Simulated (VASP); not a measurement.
OSZICAR of a VASP run on TiRu (space group Pm-3m):

### OSZICAR
```
       N       E                     dE             d eps       ncg     rms          rms(c)
DAV:   1     0.246228419389E+03    0.24623E+03   -0.12955E+04  2880   0.154E+03
DAV:   2    -0.315656357296E+01   -0.24938E+03   -0.24689E+03  2982   0.466E+02
DAV:   3    -0.199973226521E+02   -0.16841E+02   -0.16684E+02  5060   0.107E+02
DAV:   4    -0.205672393630E+02   -0.56992E+00   -0.56927E+00  3389   0.163E+01
DAV:   5    -0.205864134969E+02   -0.19174E-01   -0.19167E-01  4254   0.234E+00    0.144E+01
DAV:   6    -0.193948622582E+02    0.11916E+01   -0.18094E+01  3717   0.350E+01    0.107E+01
DAV:   7    -0.187147104475E+02    0.68015E+00   -0.13098E+01  3681   0.227E+01    0.413E+00
DAV:   8    -0.185181488006E+02    0.19656E+00   -0.14992E+00  3981   0.928E+00    0.154E+00
DAV:   9    -0.185241010055E+02   -0.59522E-02   -0.73113E-02  3117   0.241E+00    0.358E-01
DAV:  10    -0.185239672821E+02    0.13372E-03   -0.74631E-03  3825   0.876E-01    0.992E-02
DAV:  11    -0.185241876328E+02   -0.22035E-03   -0.51650E-04  3888   0.208E-01    0.753E-02
DAV:  12    -0.185240306733E+02    0.15696E-03   -0.22721E-04  3353   0.998E-02    0.159E-02
DAV:  13    -0.185240302610E+02    0.41230E-06   -0.53381E-06  3588   0.223E-02    0.860E-03
DAV:  14    -0.185240214930E+02    0.87680E-05   -0.23748E-06  3574   0.136E-02    0.206E-03
DAV:  15    -0.185240241127E+02   -0.26197E-05   -0.28794E-07  2457   0.485E-03    0.578E-04
DAV:  16    -0.185240237153E+02    0.39735E-06   -0.16515E-08  1552   0.120E-03    0.167E-04
DAV:  17    -0.185240236647E+02    0.50625E-07   -0.29990E-09  1515   0.602E-04
   1 F= -.19855510E+02 E0= -.19855510E+02  d E =0.000000E+00
```

### Question
Which electronic solver shows in the log?

### Answer
It is blocked Davidson (ALGO = Normal, or the opening steps of other solvers). The INCAR had ALGO = Normal.

### Question
Can the final energy be trusted as converged?

### Answer
The calculation finished and met its thresholds. It stopped with EDIFF = 1E-7, NELM = 100 (PBE GGA with D3 dispersion (Becke-Johnson damping), plane waves, VASP's PBE PAW potentials (set 64)).

The structure comes from a measured TiRu entry (Pm-3m) of the Crystallography Open Database, whose conditions weren't checked. It was relaxed first.
